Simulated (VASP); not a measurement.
Calculation: PBE GGA, VASP's PBE PAW potentials (set 64) (plane waves; VASP).

Input for VASP

KPOINTS:
```
Automatic mesh
0
Gamma
7 7 7
0 0 0
```

**INCAR**
```
EDIFFG  =  -0.02   # ionic stop
LREAL  =  .False.
ISMEAR  =  0   # Gaussian
ENCUT  =  500   # plane-wave cut-off (eV)
LASPH  =  .True.
PREC  =  Accurate
NSW  =  40   # most ionic steps
SIGMA  =  0.05
LCHARG  =  .False.
ALGO  =  Normal
EDIFF  =  1E-6   # SCF stop (eV)
LMAXMIX  =  4
NELM  =  100   # most electronic steps
IBRION  =  2   # conjugate gradients
PSTRESS  =  50
GGA  =  PE   # PBE
ISIF  =  3   # ions, shape and volume
SYSTEM  =  SrTe
LWAVE  =  .False.
```

**POSCAR**
```
SrTe
1.0
  0.0000000000   3.3617915911   3.3617915911
  3.3617915911   0.0000000000   3.3617915911
  3.3617915911   3.3617915911   0.0000000000
Sr Te
1 1
Cartesian
  0.0000000000   0.0000000000   0.0000000000
  3.3617915911   3.3617915911   3.3617915911
```

POTCAR, in this order: Sr_sv Te (PBE.64 set). Program: vasp_std.

The resulting files:

### OSZICAR
```
       N       E                     dE             d eps       ncg     rms          rms(c)
DAV:   1     0.696425515571E+02    0.69643E+02   -0.68070E+03   480   0.112E+03
DAV:   2    -0.368684624076E+01   -0.73329E+02   -0.69576E+02   564   0.197E+02
DAV:   3    -0.819671371003E+01   -0.45099E+01   -0.44770E+01   700   0.452E+01
DAV:   4    -0.836323866612E+01   -0.16652E+00   -0.16638E+00   752   0.761E+00
DAV:   5    -0.836505653732E+01   -0.18179E-02   -0.18178E-02   644   0.880E-01    0.144E+01
DAV:   6    -0.826338550009E+01    0.10167E+00   -0.20684E-01   600   0.264E+00    0.870E+00
DAV:   7    -0.826872240835E+01   -0.53369E-02   -0.23291E-01   668   0.321E+00    0.963E-01
DAV:   8    -0.826809982255E+01    0.62259E-03   -0.28392E-02   576   0.842E-01    0.277E-01
DAV:   9    -0.826836510035E+01   -0.26528E-03   -0.92816E-04   624   0.242E-01    0.871E-02
DAV:  10    -0.826857573731E+01   -0.21064E-03   -0.17787E-04   568   0.922E-02    0.199E-02
DAV:  11    -0.826860088810E+01   -0.25151E-04   -0.27939E-05   628   0.351E-02    0.271E-02
DAV:  12    -0.826860161577E+01   -0.72767E-06   -0.23982E-06   620   0.876E-03
   1 F= -.58972182E+01 E0= -.58972182E+01  d E =-.589722E+01
       N       E                     dE             d eps       ncg     rms          rms(c)
DAV:   1    -0.104575504672E+02   -0.21889E+01   -0.59498E+01   548   0.589E+01    0.173E+01
DAV:   2    -0.855448196458E+01    0.19031E+01   -0.36481E+00   524   0.177E+01    0.509E+00
DAV:   3    -0.794388362572E+01    0.61060E+00   -0.19424E+00   832   0.902E+00    0.242E+00
DAV:   4    -0.796940200150E+01   -0.25518E-01   -0.75147E-02   856   0.187E+00    0.169E+00
DAV:   5    -0.799441920405E+01   -0.25017E-01   -0.51219E-02   780   0.118E+00    0.285E-01
DAV:   6    -0.799547115614E+01   -0.10520E-02   -0.36927E-03   844   0.430E-01    0.271E-01
DAV:   7    -0.799542412473E+01    0.47031E-04   -0.18724E-04   612   0.139E-01    0.830E-02
DAV:   8    -0.799542188935E+01    0.22354E-05   -0.25246E-05   784   0.377E-02    0.212E-02
DAV:   9    -0.799542187312E+01    0.16232E-07   -0.52177E-07   384   0.665E-03
   2 F= -.60071026E+01 E0= -.60071026E+01  d E =-.109884E+00
       N       E                     dE             d eps       ncg     rms          rms(c)
DAV:   1    -0.836441331491E+01   -0.36899E+00   -0.55492E+00   540   0.184E+01    0.440E+00
DAV:   2    -0.821770243590E+01    0.14671E+00   -0.50364E-01   660   0.555E+00    0.233E+00
DAV:   3    -0.815555780604E+01    0.62145E-01   -0.87134E-02   836   0.198E+00    0.201E+00
DAV:   4    -0.814689430509E+01    0.86635E-02   -0.32727E-02   812   0.107E+00    0.102E+00
DAV:   5    -0.814797343369E+01   -0.10791E-02   -0.14643E-02   812   0.688E-01    0.114E-01
DAV:   6    -0.814803726834E+01   -0.63835E-04   -0.25283E-04   564   0.141E-01    0.514E-02
DAV:   7    -0.814803599891E+01    0.12694E-05   -0.12932E-05   728   0.318E-02    0.152E-02
DAV:   8    -0.814803644144E+01   -0.44253E-06   -0.46554E-07   416   0.540E-03
   3 F= -.60435294E+01 E0= -.60435294E+01  d E =-.146311E+00
```

**OUTCAR**
```
------------------------ aborting loop because EDIFF is reached ----------------------------------------
  FORCE on cell =-STRESS in cart. coord.  units (eV):
  Direction    XX          YY          ZZ          XY          YZ          ZX
  --------------------------------------------------------------------------------------
  Total        2.1022124      2.1022124      2.1022124      0.0000000      0.0000000     -0.0000000
  in kB       49.9454819     49.9454819     49.9454819      0.0000000      0.0000000     -0.0000000
  external PRESSURE =      -0.0545181 kB  Pullay stress =      50.0000000 kB
  volume of cell :       67.44
      direct lattice vectors                 reciprocal lattice vectors
     0.000000000  3.230628269  3.230628269    -0.154768657  0.154768657  0.154768657
     3.230628269  0.000000000  3.230628269     0.154768657 -0.154768657  0.154768657
     3.230628269  3.230628269 -0.000000000     0.154768657  0.154768657 -0.154768657
 POSITION                                       TOTAL-FORCE (eV/Angst)
 -----------------------------------------------------------------------------------
      0.00000      0.00000      0.00000        -0.000000      0.000000     -0.000000
      3.23063      3.23063      3.23063         0.000000     -0.000000      0.000000
 -----------------------------------------------------------------------------------
    total drift:                                0.000000      0.000000      0.000000
  FREE ENERGIE OF THE ION-ELECTRON SYSTEM (eV)
  ---------------------------------------------------
  free  energy   TOTEN  =        -8.1480364414 eV

  energy  without entropy=       -8.1480364414  energy(sigma->0) =       -8.14803644
  enthalpy is  TOTEN    =        -6.0435293940 eV   P V=        2.1045070474

 reached required accuracy - stopping structural energy minimisation
```
(Selected blocks of OUTCAR.)

**CONTCAR**
```
SrTe
   1.00000000000000
     0.0000000000000000    3.2306282688026342    3.2306282688026342
     3.2306282688026342    0.0000000000000000    3.2306282688026342
     3.2306282688026342    3.2306282688026342   -0.0000000000000000
  Sr              Te
     1     1
Direct
     0.0000000000000000    0.0000000000000000    0.0000000000000000
     0.5000000000000000    0.5000000000000000    0.5000000000000000
```

OUTCAR:
```
 val. band max:        3.5480379614   @ k =   0.0000   0.0000   0.0000

 cond. band min:       5.0350782998   @ k =   0.4286   0.4286   0.0000


 Fermi energy:         3.8813303111

 k-point     1 :       0.0000    0.0000    0.0000
  band No.  band energies     occupation
      1     -30.9193      2.00000
      2     -12.9411      2.00000
      3     -12.9411      2.00000
      4     -12.9411      2.00000
      5      -6.7390      2.00000
      6       3.5480      2.00000
      7       3.5480      2.00000
      8       3.5480      2.00000
      9       6.7085      0.00000
     10       6.7085      0.00000
     11       6.7085      0.00000
     12       6.8259      0.00000

 k-point     2 :       0.1429    0.0000    0.0000
  band No.  band energies     occupation
      1     -30.9179      2.00000
      2     -12.9805      2.00000
      3     -12.9425      2.00000
      4     -12.9425      2.00000
      5      -6.5952      2.00000
      6       2.6372      2.00000
      7       3.1992      2.00000
      8       3.1992      2.00000
      9       6.6927      0.00000
     10       7.0056      0.00000
     11       7.0056      0.00000
     12       7.9010      0.00000

 k-point     3 :       0.2857    0.0000    0.0000
  band No.  band energies     occupation
      1     -30.9148      2.00000
      2     -13.0657      2.00000
      3     -12.9455      2.00000
      4     -12.9455      2.00000
      5      -6.2510      2.00000
      6       1.3135      2.00000
      7       2.6278      2.00000
      8       2.6278      2.00000
      9       6.8406      0.00000
     10       7.7456      0.00000
     11       7.7456      0.00000
     12       9.4639      0.00000

 k-point     4 :       0.4286    0.0000    0.0000
  band No.  band energies     occupation
      1     -30.9123      2.00000
      2     -13.1309      2.00000
      3     -12.9479      2.00000
      4     -12.9479      2.00000
      5      -5.9457      2.00000
      6       0.4840      2.00000
...
```

Energy and stress use the plane-wave basis of the starting cell. Unless said otherwise, spin-orbit coupling is left out, though it shifts the bands of the heavy elements here.

The compound is SrTe in the rock salt structure. This run relaxes it under an external pressure of 5 GPa. Symmetry was kept, so distortions that lower it aren't found.
